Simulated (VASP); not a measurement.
# Rb2AgSbCl6 (Fm-3m) in VASP: single point with r2SCAN

Aim: the single point of Rb2AgSbCl6 with r2SCAN.

Everything below comes from runs of VASP 6.6.1. Logs are shortened: lines on timing, memory, paths and dates and some standing lists are left out, and cuts for length are marked.

## (1) The cell of the first run

It takes space group Fm-3m (No. 225, cubic). Conventional cell: a = 10.662 Å, b = 10.662 Å, c = 10.662 Å, α = 90.00°, β = 90.00°, γ = 90.00°. Within 5.0 Å of Rb (site symmetry -43m) lie 12 Cl at 3.77 Å and 4 Sb at 4.62 Å and 4 Ag at 4.62 Å. Within 3.5 Å of Sb (site symmetry m-3m) lie 6 Cl at 2.63 Å. Ag (site symmetry m-3m) has 6 Cl at 2.71 Å within 3.6 Å. Within 3.5 Å of Cl (site symmetry 4mm) lie 1 Sb at 2.63 Å and 1 Ag at 2.71 Å.

## (2) Single point, r2SCAN

POSCAR reads:

```
Rb2AgSbCl6
1.0
    0.0000000000      5.3311400000      5.3311400000
    5.3311400000      0.0000000000      5.3311400000
    5.3311400000      5.3311400000      0.0000000000
Rb Sb Ag Cl
2 1 1 6
Direct
    0.2500000000      0.2500000000      0.2500000000
    0.7500000000      0.7500000000      0.7500000000
    0.0000000000      0.0000000000      0.0000000000
    0.5000000000      0.5000000000      0.5000000000
    0.7537300000      0.2462700000      0.2462700000
    0.2462700000      0.7537300000      0.2462700000
    0.2462700000      0.7537300000      0.7537300000
    0.7537300000      0.2462700000      0.7537300000
    0.2462700000      0.2462700000      0.7537300000
    0.7537300000      0.7537300000      0.2462700000
```

INCAR.step1 reads:

```
SYSTEM = Rb2AgSbCl6
  PREC = Accurate
  ENCUT = 520
  ISMEAR = -1
  SIGMA = 0.1
  LREAL = .False.
  LASPH = .True.
  NELM = 60
  NBANDS = 49
  GGA = PE
  ALGO = Normal
  EDIFF = 1E-4
  LWAVE = .True.
  LCHARG = .False.
```

INCAR.step2 reads:

```
SYSTEM = Rb2AgSbCl6
  PREC = Accurate
  ENCUT = 520
  EDIFF = 1E-6
  ISMEAR = -1
  SIGMA = 0.1
  LREAL = .False.
  LASPH = .True.
  NELM = 60
  ALGO = Normal
  ISIF = 2
  LWAVE = .False.
  LCHARG = .True.
  METAGGA = R2SCAN
  LMIXTAU = .True.
  LELF = .True.
  LVHAR = .True.
  NBANDS = 49
  ISTART = 1
```

KPOINTS reads:

```
regular mesh
0
Gamma
  4 4 4
  0 0 0
```

Potentials or basis: VASP PAW PBE potentials, release 64 (Rb_sv, Sb, Ag, Cl).

On the command line:

```console
> cat potpaw_PBE.64/Rb_sv/POTCAR potpaw_PBE.64/Sb/POTCAR potpaw_PBE.64/Ag/POTCAR potpaw_PBE.64/Cl/POTCAR > POTCAR
> cp INCAR.step1 INCAR
> mpirun -np 1 vasp_std > vasp.out
> cp INCAR.step2 INCAR
> mpirun -np 1 vasp_std > vasp.out
```

OUTCAR:

```text
SYSTEM = Rb2AgSbCl6
   PREC = Accurate
   ENCUT = 520
   EDIFF = 1E-6
   ISMEAR = -1
   LREAL = .False.
   LASPH = .True.
   NELM = 60
   ISIF = 2
   METAGGA = R2SCAN
   ISTART = 1

 ion  position               nearest neighbor table
   1  0.250  0.250  0.250-   5 3.77   8 3.77  10 3.77   6 3.77   7 3.77  10 3.77   7 3.77   8 3.77
                             9 3.77   5 3.77   6 3.77   9 3.77   3 4.62   4 4.62   3 4.62   3 4.62
   2  0.750  0.750  0.750-   7 3.77   8 3.77  10 3.77   5 3.77   6 3.77  10 3.77   5 3.77   8 3.77
                             9 3.77   6 3.77   7 3.77   9 3.77   3 4.62   4 4.62   4 4.62   3 4.62
   3  0.000  0.000  0.000-   5 2.63   6 2.63   7 2.63   8 2.63   9 2.63  10 2.63   2 4.62   2 4.62
                             1 4.62   2 4.62   2 4.62   1 4.62   1 4.62   1 4.62
   4  0.500  0.500  0.500-   5 2.71   6 2.71   7 2.71   8 2.71   9 2.71  10 2.71   1 4.62   1 4.62
                             1 4.62   2 4.62   1 4.62   2 4.62   2 4.62   2 4.62
   5  0.754  0.246  0.246-   3 2.63   4 2.71   1 3.77   2 3.77   2 3.77   1 3.77
   6  0.246  0.754  0.246-   3 2.63   4 2.71   1 3.77   2 3.77   2 3.77   1 3.77
   7  0.246  0.754  0.754-   3 2.63   4 2.71   2 3.77   2 3.77   1 3.77   1 3.77
   8  0.754  0.246  0.754-   3 2.63   4 2.71   2 3.77   2 3.77   1 3.77   1 3.77
   9  0.246  0.246  0.754-   3 2.63   4 2.71   1 3.77   2 3.77   2 3.77   1 3.77
  10  0.754  0.754  0.246-   3 2.63   4 2.71   2 3.77   2 3.77   1 3.77   1 3.77

  LATTYP: Found a face centered cubic cell.
 ALAT       =    10.6622800000

  Lattice vectors:

 A1 = (   0.0000000000,   5.3311400000,   5.3311400000)
 A2 = (   5.3311400000,   0.0000000000,   5.3311400000)
 A3 = (   5.3311400000,   5.3311400000,   0.0000000000)

Analysis of symmetry for initial positions (statically):
=====================================================================
 Subroutine PRICEL returns:
 Original cell was already a primitive cell.

 Routine SETGRP: Setting up the symmetry group for a
 face centered cubic supercell.

 Subroutine GETGRP returns: Found 48 space group operations
 (whereof 48 operations were pure point group operations)
 out of a pool of 48 trial point group operations.

The static configuration has the point symmetry O_h .

Analysis of symmetry for dynamics (positions and initial velocities):
=====================================================================
 Subroutine PRICEL returns:
 Original cell was already a primitive cell.

 Routine SETGRP: Setting up the symmetry group for a
 face centered cubic supercell.

 Subroutine GETGRP returns: Found 48 space group operations
 (whereof 48 operations were pure point group operations)
 out of a pool of 48 trial point group operations.

The dynamic configuration has the point symmetry O_h .

 Subroutine INISYM returns: Found 48 space group operations
 (whereof 48 operations are pure point group operations),
 and found     1 'primitive' translations

----------------------------------------------------------------------------------------

                                     Primitive cell

  volume of cell :     303.0332

  direct lattice vectors                    reciprocal lattice vectors
     0.000000000  5.331140000  5.331140000    -0.093788571  0.093788571  0.093788571
     5.331140000  0.000000000  5.331140000     0.093788571 -0.093788571  0.093788571
     5.331140000  5.331140000  0.000000000     0.093788571  0.093788571 -0.093788571

  length of vectors
     7.539370491  7.539370491  7.539370491     0.162446569  0.162446569  0.162446569

  position of ions in fractional coordinates (direct lattice)
     0.250000000  0.250000000  0.250000000
     0.750000000  0.750000000  0.750000000
     0.000000000  0.000000000  0.000000000
     0.500000000  0.500000000  0.500000000
     0.753730000  0.246270000  0.246270000
     0.246270000  0.753730000  0.246270000
     0.246270000  0.753730000  0.753730000
     0.753730000  0.246270000  0.753730000
     0.246270000  0.246270000  0.753730000
     0.753730000  0.753730000  0.246270000

  ion indices of the primitive-cell ions
   primitive index   ion index
                 1           1
                 2           2
                 3           3
                 4           4
                 5           5
                 6           6
                 7           7
                 8           8
                 9           9
                10          10

----------------------------------------------------------------------------------------

 KPOINTS: regular mesh

Automatic generation of k-mesh.
 Grid dimensions read from file:
 generate k-points for:    4    4    4

 Generating k-lattice:

  Cartesian coordinates                     Fractional coordinates (reciprocal lattice)
    -0.023447143  0.023447143  0.023447143     0.250000000  0.000000000  0.000000000
     0.023447143 -0.023447143  0.023447143     0.000000000  0.250000000  0.000000000
     0.023447143  0.023447143 -0.023447143     0.000000000  0.000000000  0.250000000

  Length of vectors
     0.040611642  0.040611642  0.040611642

  Shift w.r.t. Gamma in fractional coordinates (k-lattice)
     0.000000000  0.000000000  0.000000000

 Subroutine IBZKPT returns following result:
 ===========================================

 Found      8 irreducible k-points:

 Following reciprocal coordinates:
            Coordinates               Weight
  0.000000  0.000000  0.000000      1.000000
  0.250000  0.000000  0.000000      8.000000
  0.500000  0.000000  0.000000      4.000000
  0.250000  0.250000  0.000000      6.000000
  0.500000  0.250000  0.000000     24.000000
 -0.250000  0.250000  0.000000     12.000000
  0.500000  0.500000  0.000000      3.000000
 -0.250000  0.500000  0.250000      6.000000
   k-points           NKPTS =      8   k-points in BZ     NKDIM =      8   number of bands    NBANDS=     49
   number of dos      NEDOS =    301   number of ions     NIONS =     10
   total plane-waves  NPLWV = 175616
   dimension x,y,z NGX =    56 NGY =   56 NGZ =   56
   dimension x,y,z NGXF=   112 NGYF=  112 NGZF=  112
   ions per type =               2   1   1   6
   NGX,Y,Z   is equivalent  to a cutoff of  12.35, 12.35, 12.35 a.u.
   NGXF,Y,Z  is equivalent  to a cutoff of  24.70, 24.70, 24.70 a.u.
 SYSTEM =  Rb2AgSbCl6
   PREC   = accura    normal or accurate (medium, high low for compatibility)
   ISTART =      1    job   : 0-new  1-cont  2-samecut
   ICHARG =      0    charge: 1-file 2-atom 10-const
   ISPIN  =      1    spin polarized calculation?
   LNONCOLLINEAR =      F non collinear calculations
   LSORBIT =      F    spin-orbit coupling
   LASPH  =      T    aspherical Exc in radial PAW
   ENCUT  =  520.0 eV  38.22 Ry    6.18 a.u.  14.02 14.02 14.02*2*pi/ulx,y,z
   NELM   =     60;   NELMIN=  2; NELMDL=  0     # of ELM steps
   EDIFF  = 0.1E-05   stopping-criterion for ELM
   LREAL  =      F    real-space projection
   EDIFFG = 0.1E-04   stopping-criterion for IOM
   NSW    =      0    number of steps for IOM
   IBRION =     -1    ionic relax: 0-MD 1-quasi-New 2-CG
   NFREE  =      0    steps in history (QN), initial steepest desc. (CG)
   ISIF   =      2    stress and relaxation
   ISYM   =      2    0-nonsym 1-usesym 2-fastsym
   POTIM  = 0.5000    time-step for ionic-motion
   TEBEG  =    0.0;   TEEND  =   0.0 temperature during run
   PSTRESS=    0.0 pullay stress
   NELECT =      76.0000    total number of electrons
   NUPDOWN=      -1.0000    fix difference up-down
   EMIN   =  10.00;   EMAX   =-10.00  energy-range for DOS
   EFERMI =   0.00;   METHOD = LEGACY
   ISMEAR =    -1;   SIGMA  =   0.10  broadening in eV -4-tet -1-fermi 0-gaus
   EFERMI_NEDOS =   21; number of points for ismear=-14 and -15
   IALGO  =     38    algorithm
   IMIX   =      4    mixing-type and parameters
     AMIX     =   0.40;   BMIX     =  1.00
     AMIX_MAG =   1.60;   BMIX_MAG =  1.00
  volume/ion in A,a.u.               =      30.30       204.50
  Fermi-wavevector in a.u.,A,eV,Ry     =   1.032403  1.950959 14.501852  1.065856
  Thomas-Fermi vector in A             =   2.166599
   LORBIT       =      0    0 simple, 1 ext, 2 COOP (PROOUT), +10 PAW based schemes
   METAGGA = R2SCAN    functional components
   LHFCALC =     F    Hartree Fock is set to
   AEXX    =    0.0000 exact exchange contribution
   IVDW    =     0    specifies the selected vdW correction
   LEPSILON=     F    determine dielectric tensor
   LRPA    =     F    only Hartree local field effects (RPA)
 non-spin polarized calculation
  energy-cutoff  :      520.00
  volume of cell :      303.03
 maximum number of plane-waves:      8192
   NGX = 29   NGY = 29   NGZ = 29

 number of electron      76.0000010 magnetization

 Free energy of the ion-electron system (eV)
  ---------------------------------------------------
  ext. energy  EPLUGINS =         0.00000000
  ---------------------------------------------------
  free energy    TOTEN  =      -125.71245865 eV

  energy without entropy =     -125.71238115  energy(sigma->0) =     -125.71241990

 E-fermi :   2.4392     XC(G=0):  -8.4532

 val. band max:        1.6184825911   @ k =   0.5000   0.5000   0.0000
 cond. band min:       3.2453765341   @ k =   0.5000   0.0000   0.0000
 fundamental gap:      1.6268939430
 Fermi energy:         2.4392213353

 k-point     1 :       0.0000    0.0000    0.0000
  band No.  band energies     occupation
      1     -25.8720      2.00000
      2     -25.8699      2.00000
      3     -14.7190      2.00000
      4     -14.0864      2.00000
      5     -14.0864      2.00000
      6     -14.0864      2.00000
[... 41 lines left out ...]
     48       7.8844      0.00000
     49       7.8844      0.00000

 k-point     2 :       0.2500    0.0000    0.0000
  band No.  band energies     occupation
      1     -25.8717      2.00000
      2     -25.8702      2.00000
      3     -14.6717      2.00000
      4     -14.1565      2.00000
      5     -14.0711      2.00000
      6     -14.0711      2.00000
[... 41 lines left out ...]
     48       8.0945      0.00000
     49       8.0945      0.00000

 k-point     3 :       0.5000    0.0000    0.0000
  band No.  band energies     occupation
      1     -25.8709      2.00000
      2     -25.8709      2.00000
      3     -14.6080      2.00000
      4     -14.2428      2.00000
      5     -14.0520      2.00000
      6     -14.0520      2.00000
[... 41 lines left out ...]
     48       8.1192      0.00000
     49       8.3316      0.00000

 k-point     4 :       0.2500    0.2500    0.0000
  band No.  band energies     occupation
      1     -25.8716      2.00000
      2     -25.8702      2.00000
      3     -14.6606      2.00000
      4     -14.1163      2.00000
      5     -14.0916      2.00000
      6     -14.0916      2.00000
[... 41 lines left out ...]
     48       8.1742      0.00000
     49       8.1745      0.00000

 k-point     5 :       0.5000    0.2500    0.0000
  band No.  band energies     occupation
      1     -25.8711      2.00000
      2     -25.8707      2.00000
      3     -14.6038      2.00000
      4     -14.1919      2.00000
      5     -14.0770      2.00000
      6     -14.0740      2.00000
[... 41 lines left out ...]
     48       8.3823      0.00000
     49       8.5101      0.00000

 k-point     6 :      -0.2500    0.2500    0.0000
  band No.  band energies     occupation
      1     -25.8712      2.00000
      2     -25.8706      2.00000
      3     -14.6185      2.00000
      4     -14.1951      2.00000
      5     -14.0938      2.00000
      6     -14.0521      2.00000
[... 41 lines left out ...]
     48       8.3616      0.00000
     49       8.5244      0.00000

 k-point     7 :       0.5000    0.5000    0.0000
  band No.  band energies     occupation
      1     -25.8712      2.00000
      2     -25.8705      2.00000
      3     -14.5990      2.00000
      4     -14.0968      2.00000
      5     -14.0968      2.00000
      6     -14.0954      2.00000
[... 41 lines left out ...]
     48       8.7479      0.00000
     49       8.8637      0.00000

 k-point     8 :      -0.2500    0.5000    0.2500
  band No.  band energies     occupation
      1     -25.8709      2.00000
      2     -25.8709      2.00000
      3     -14.5880      2.00000
      4     -14.1715      2.00000
      5     -14.0961      2.00000
      6     -14.0961      2.00000
[... 41 lines left out ...]
     48       8.4425      0.00000
     49       8.9430      0.00000

------------------------ aborting loop because EDIFF is reached ----------------------------------------

  FORCE on cell =-STRESS in cart. coord.  units (eV):
  Direction    XX          YY          ZZ          XY          YZ          ZX
  --------------------------------------------------------------------------------------
  -------------------------------------------------------------------------------------
  Total       -0.2702783     -0.2702783     -0.2702783      0.0000000      0.0000000     -0.0000000
  in kB       -1.4289974     -1.4289974     -1.4289974      0.0000000      0.0000000     -0.0000000
  external PRESSURE =      -1.4289974 kB  Pullay stress =       0.0000000 kB

 VOLUME and BASIS-vectors are now :
 -----------------------------------------------------------------------------
  energy-cutoff  :      520.00
  volume of cell :      303.03
      direct lattice vectors                 reciprocal lattice vectors
     0.000000000  5.331140000  5.331140000    -0.093788571  0.093788571  0.093788571
     5.331140000  0.000000000  5.331140000     0.093788571 -0.093788571  0.093788571
     5.331140000  5.331140000  0.000000000     0.093788571  0.093788571 -0.093788571

 POSITION                                       TOTAL-FORCE (eV/Angst)
 -----------------------------------------------------------------------------------
      2.66557      2.66557      2.66557        -0.000000      0.000000     -0.000000
      7.99671      7.99671      7.99671        -0.000000      0.000000     -0.000000
      0.00000      0.00000      0.00000        -0.000000      0.000000     -0.000000
      5.33114      5.33114      5.33114        -0.000000      0.000000     -0.000000
      2.62580      5.33114      5.33114         0.198700      0.000000     -0.000000
      5.33114      2.62580      5.33114        -0.000000      0.198700     -0.000000
      8.03648      5.33114      5.33114        -0.198700      0.000000     -0.000000
      5.33114      8.03648      5.33114        -0.000000     -0.198700     -0.000000
      5.33114      5.33114      2.62580        -0.000000      0.000000      0.198700
      5.33114      5.33114      8.03648        -0.000000      0.000000     -0.198700
 -----------------------------------------------------------------------------------
    total drift:                                0.000000      0.000000     -0.000000

  FREE ENERGIE OF THE ION-ELECTRON SYSTEM (eV)
  ---------------------------------------------------
  free  energy   TOTEN  =      -125.7124586484 eV

  energy  without entropy=     -125.7123811475  energy(sigma->0) =     -125.71241990
```

Run time: 18 min. Hardware: 1 thread of Intel Xeon 8259CL, shared host; peak memory 0.54 GiB.

Results:

```
Free energy            : -125.7125 eV
Pressure               : -0.1 GPa
Largest force          : 0.199 eV/Å
Band gap on the k mesh : 1.63 eV (least direct gap 2.76 eV)
```

Forces in eV/Å, atoms in the order of the input:
```
Rb   0.000  0.000  0.000
Rb   0.000  0.000  0.000
Sb   0.000  0.000  0.000
Ag   0.000  0.000  0.000
Cl   0.199  0.000  0.000
Cl   0.000  0.199  0.000
Cl  -0.199  0.000  0.000
Cl   0.000 -0.199  0.000
Cl   0.000  0.000  0.199
Cl   0.000  0.000 -0.199
```

Levels at points of the mesh, in eV from the valence-band top:
```csv
k point,band 36,band 37,band 38,band 39,band 40,band 41
"(0.00, 0.00, 0.00)",-2.34,-1.33,-1.33,2.60,2.60,2.60
"(0.50, 0.00, 0.00)",-1.91,-1.91,-1.30,1.63,3.78,3.78
"(0.50, 0.50, 0.00)",-2.19,-1.33,0.00,3.05,3.05,3.37
```

Caveat: the PAW data sets were made with another functional, which shifts forces and pressure a little; spin-orbit coupling is left out, which moves the levels of the heavy elements.
